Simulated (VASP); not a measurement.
Energy against volume of Cu3Au (L1_2). Calculation: PBE GGA with D3 dispersion (zero damping), VASP's PBE PAW potentials (set 64) (plane waves; VASP). Run with 520 eV cut-off, 8×8×8 Γ-centred mesh, first-order Methfessel-Paxton smearing of 0.10 eV, potentials Cu Au.

```
V (Å³/atom)  E (eV/atom)
-----------  -----------
12.120          -4.24628
12.507          -4.26652
12.894          -4.27305
13.281          -4.26812
```

Q: Fit these four points and predict the energy of the run at 13.667 Å³/atom.

A: A cubic in V^(−2/3), the third-order Birch-Murnaghan form, passes through the four points with V0 = 12.91 Å³/atom and B0 = 157 GPa, and gives -4.2536 eV/atom there. The run gave -4.2537 eV/atom, -0.1 meV/atom from the fit; all five points give B0 = 156 GPa.

The compound is Cu3Au in the L1_2 structure. It was relaxed first.
